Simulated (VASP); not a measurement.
Computed with PBEsol GGA, VASP's PBE PAW potentials (set 64) (plane waves; VASP 6.6.1).

A VASP calculation is set up with these files.

KPOINTS:
```
kpoints
0
gamma
  8 8 8
```

**INCAR**
```
# general
SYSTEM  = Mg2Ge
PREC    = Accurate
ENCUT   = 400
LREAL   = F
LASPH   = T

# electronic loop
EDIFF   = 1E-6
NELM    = 100
ALGO    = Normal
LMAXMIX = 4

# smearing
ISMEAR  = 1
SIGMA   = 0.1

# functional
GGA     = PS

# ions
IBRION  = 2
NSW     = 60
ISIF    = 3
EDIFFG  = -0.02

# output
LWAVE   = F
LCHARG  = F
```

File POSCAR:
```
Mg2Ge
1
    0.0000000000     3.1723544376     3.1723544376
    3.1723544376     0.0000000000     3.1723544376
    3.1723544376     3.1723544376     0.0000000000
Mg Ge
2 1
Direct
  0.2500000000   0.2500000000   0.2500000000
  0.7500000000   0.7500000000   0.7500000000
  1.0000000000   1.0000000000   1.0000000000
```

POTCAR, in this order: Mg Ge_d (PBE.64 set). Program: vasp_std.

The run wrote:

File OUTCAR:
```
 ion  position               nearest neighbor table
   1  0.250  0.250  0.250-   3 2.75   3 2.75   3 2.75   3 2.75   2 3.17   2 3.17   2 3.17   2 3.17
                             2 3.17   2 3.17
   2  0.750  0.750  0.750-   3 2.75   3 2.75   3 2.75   3 2.75   1 3.17   1 3.17   1 3.17   1 3.17
                             1 3.17   1 3.17
   3  0.000  0.000  0.000-   2 2.75   2 2.75   2 2.75   1 2.75   2 2.75   1 2.75   1 2.75   1 2.75
  LATTYP: Found a face centered cubic cell.
 ALAT       =     6.3447088752
 Subroutine PRICEL returns:
 Original cell was already a primitive cell.
 Subroutine GETGRP returns: Found 48 space group operations
The static configuration has the point symmetry O_h .
The dynamic configuration has the point symmetry O_h .
 Subroutine INISYM returns: Found 48 space group operations
 Subroutine IBZKPT returns following result:
 Found     29 irreducible k-points:

 Following reciprocal coordinates:
            Coordinates               Weight
  0.000000  0.000000  0.000000      1.000000
  0.125000  0.000000  0.000000      8.000000
  0.250000  0.000000  0.000000      8.000000
  0.375000  0.000000  0.000000      8.000000
  0.500000  0.000000  0.000000      4.000000
  0.125000  0.125000  0.000000      6.000000
  0.250000  0.125000  0.000000     24.000000
  0.375000  0.125000  0.000000     24.000000
  0.500000  0.125000  0.000000     24.000000
 -0.375000  0.125000  0.000000     24.000000
 -0.250000  0.125000  0.000000     24.000000
 -0.125000  0.125000  0.000000     12.000000
  0.250000  0.250000  0.000000      6.000000
  0.375000  0.250000  0.000000     24.000000
  0.500000  0.250000  0.000000     24.000000
 -0.375000  0.250000  0.000000     24.000000
 -0.250000  0.250000  0.000000     12.000000
  0.375000  0.375000  0.000000      6.000000
  0.500000  0.375000  0.000000     24.000000
 -0.375000  0.375000  0.000000     12.000000
  0.500000  0.500000  0.000000      3.000000
...
```

OSZICAR:
```
       N       E                     dE             d eps       ncg     rms          rms(c)
DAV:   1     0.718054331589E+02    0.71805E+02   -0.80038E+03   764   0.197E+03
DAV:   2    -0.917524251104E+00   -0.72723E+02   -0.70427E+02   769   0.368E+02
DAV:   3    -0.951244727315E+01   -0.85949E+01   -0.84491E+01   929   0.925E+01
DAV:   4    -0.976380223307E+01   -0.25135E+00   -0.25125E+00   869   0.168E+01
DAV:   5    -0.976915839385E+01   -0.53562E-02   -0.53560E-02   947   0.263E+00    0.333E+00
DAV:   6    -0.933694534405E+01    0.43221E+00   -0.57560E-01   919   0.384E+00    0.171E+00
DAV:   7    -0.924234578604E+01    0.94600E-01   -0.29612E-01   924   0.389E+00    0.508E-01
DAV:   8    -0.924074009244E+01    0.16057E-02   -0.15751E-02   899   0.217E+00    0.113E-01
DAV:   9    -0.924045163321E+01    0.28846E-03   -0.13585E-03   954   0.700E-01    0.265E-02
DAV:  10    -0.924044220314E+01    0.94301E-05   -0.83291E-05   824   0.725E-02    0.762E-03
DAV:  11    -0.924044513348E+01   -0.29303E-05   -0.84459E-06   899   0.361E-02    0.406E-03
DAV:  12    -0.924044489696E+01    0.23652E-06   -0.19163E-06   581   0.173E-02
   1 F= -.92404449E+01 E0= -.92405309E+01  d E =-.924044E+01
       N       E                     dE             d eps       ncg     rms          rms(c)
DAV:   1    -0.924522407014E+01   -0.47789E-02   -0.61963E-02   929   0.471E+00    0.376E-01
DAV:   2    -0.924175029989E+01    0.34738E-02   -0.59712E-03   899   0.136E+00    0.189E-01
DAV:   3    -0.924082341607E+01    0.92688E-03   -0.11964E-03   924   0.540E-01    0.574E-02
DAV:   4    -0.924071518359E+01    0.10823E-03   -0.85729E-05   889   0.149E-01    0.201E-02
DAV:   5    -0.924071133515E+01    0.38484E-05   -0.25266E-06   769   0.176E-02    0.686E-03
DAV:   6    -0.924071117030E+01    0.16484E-06   -0.31608E-07   397   0.106E-02
   2 F= -.92407112E+01 E0= -.92407955E+01  d E =-.266273E-03
```

### OUTCAR
```
------------------------ aborting loop because EDIFF is reached ----------------------------------------
  FORCE on cell =-STRESS in cart. coord.  units (eV):
  Direction    XX          YY          ZZ          XY          YZ          ZX
  --------------------------------------------------------------------------------------
  Total        0.0040084      0.0040084      0.0040084      0.0000000      0.0000000     -0.0000000
  in kB        0.1000570      0.1000570      0.1000570      0.0000000      0.0000000     -0.0000000
  external PRESSURE =       0.1000570 kB  Pullay stress =       0.0000000 kB
  volume of cell :       64.19
      direct lattice vectors                 reciprocal lattice vectors
     0.000000000  3.177867294  3.177867294    -0.157338225  0.157338225  0.157338225
     3.177867294  0.000000000  3.177867294     0.157338225 -0.157338225  0.157338225
     3.177867294  3.177867294  0.000000000     0.157338225  0.157338225 -0.157338225
  FREE ENERGIE OF THE ION-ELECTRON SYSTEM (eV)
  ---------------------------------------------------
  free  energy   TOTEN  =        -9.2407111703 eV

  energy  without entropy=       -9.2409642042  energy(sigma->0) =       -9.24079551

 reached required accuracy - stopping structural energy minimisation
```
(Selected blocks of OUTCAR.)

### CONTCAR
```
Mg2Ge
   1.00000000000000
     0.0000000000000000    3.1778672935501606    3.1778672935501606
     3.1778672935501606    0.0000000000000000    3.1778672935501606
     3.1778672935501606    3.1778672935501606    0.0000000000000000
  Mg              Ge
     2     1
Direct
     0.2500000000000000    0.2500000000000000    0.2500000000000000
     0.7500000000000000    0.7500000000000000    0.7500000000000000
     1.0000000000000000    1.0000000000000000    0.0000000000000000
```

**OUTCAR**
```
 val. band max:        3.5188387413   @ k =   0.0000   0.0000   0.0000

 cond. band min:       3.5955321800   @ k =   0.5000   0.5000   0.0000


 Fermi energy:         3.5422275534

 k-point     1 :       0.0000    0.0000    0.0000
  band No.  band energies     occupation
      1     -20.1064      2.00000
      2     -20.1064      2.00000
      3     -20.1064      2.00000
      4     -20.0873      2.00000
      5     -20.0873      2.00000
      6      -6.2920      2.00000
      7       3.5188      1.38430
      8       3.5188      1.38411
      9       3.5188      1.38411
     10       4.5783     -0.00000
     11       6.3707      0.00000
     12       6.3707      0.00000
     13       6.3707      0.00000

 k-point     2 :       0.1250    0.0000    0.0000
  band No.  band energies     occupation
      1     -20.1062      2.00000
      2     -20.1061      2.00000
      3     -20.1061      2.00000
      4     -20.0872      2.00000
      5     -20.0872      2.00000
      6      -6.1608      2.00000
      7       2.1641      2.00000
      8       3.3611      2.02804
      9       3.3612      2.02805
     10       5.1919     -0.00000
     11       6.6493      0.00000
     12       6.6493      0.00000
     13       6.8545      0.00000

 k-point     3 :       0.2500    0.0000    0.0000
  band No.  band energies     occupation
      1     -20.1061      2.00000
      2     -20.1056      2.00000
      3     -20.1056      2.00000
      4     -20.0870      2.00000
      5     -20.0870      2.00000
      6      -5.7933      2.00000
      7       0.4920      2.00000
      8       3.0728      2.00000
      9       3.0728      2.00000
     10       4.9625     -0.00000
     11       6.7967      0.00000
     12       6.7968      0.00000
     13       8.3211      0.00000

 k-point     4 :       0.3750    0.0000    0.0000
  band No.  band energies     occupation
      1     -20.1059      2.00000
      2     -20.1051      2.00000
      3     -20.1051      2.00000
...
```

The compound is Mg2Ge in the antifluorite structure. This run relaxes it. Symmetry was kept, so distortions that lower it aren't found. The start is the result of an earlier pass.
